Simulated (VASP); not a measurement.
Input of a VASP 6.6.1 run:

The input INCAR:

```
SYSTEM = Cs4TlHgSe4
PREC = Accurate
ENCUT = 520
EDIFF = 1E-6
ISMEAR = -1
SIGMA = 0.05
LREAL = .False.
LASPH = .True.
NELM = 60
ALGO = Fast
ISIF = 2
LWAVE = .False.
LCHARG = .True.
GGA = PE
LELF = .True.
LVHAR = .True.
NBANDS = 54
```

KPOINTS

```
regular mesh
0
Gamma
  2 2 3
  0 0 0
```

The input POSCAR:

```
Cs4TlHgSe4
1.0
    8.2656980000     -0.0804080000     -0.0841080000
   -0.1014840000     10.0548200000     -0.1802250000
   -0.0484130000     -0.0821940000      4.5278340000
Hg Tl Cs Se
1 1 4 4
Direct
    0.5014572944      0.4958815744      0.9997420018
    0.0089411479      0.9853794870     -0.0023428332
    0.4024480892      0.8381018291      0.5148914483
    0.5869960086      0.1796401331      0.5458066049
    0.8900358287      0.6654110623      0.4855884386
    0.0957496081      0.3364436737      0.4804431587
    0.2231847834      0.5957090871      1.0095238244
    0.7617475059      0.4077380490      0.0463914201
    0.6960525717      0.8970882576     -0.0013168944
    0.3015980531      0.1107983473     -0.0246180754
```

Potentials or basis: VASP PAW PBE potentials, release 64 (Hg, Tl_d, Cs_sv, Se).

Command:

```console
$ cat potpaw_PBE.64/Hg/POTCAR potpaw_PBE.64/Tl_d/POTCAR potpaw_PBE.64/Cs_sv/POTCAR potpaw_PBE.64/Se/POTCAR > POTCAR
$ mpirun -np 1 vasp_std > vasp.out
```

(1) Predict the pressure.

(2) Estimate the largest force.

(3) Estimate the band gap on the k mesh.

Results:

(1) 3.2 GPa.

(2) 2.042 eV/Å.

(3) none (metal or under the smearing width).

Caveat: the k mesh is coarse (spacing up to 0.46 Å⁻¹), so the values aren't converged.

The PBE single point behind this (10 atoms in its input) took 2.4 min on one MPI rank of AMD EPYC 9R45 (Zen 5). The host was shared, so the time is rough.
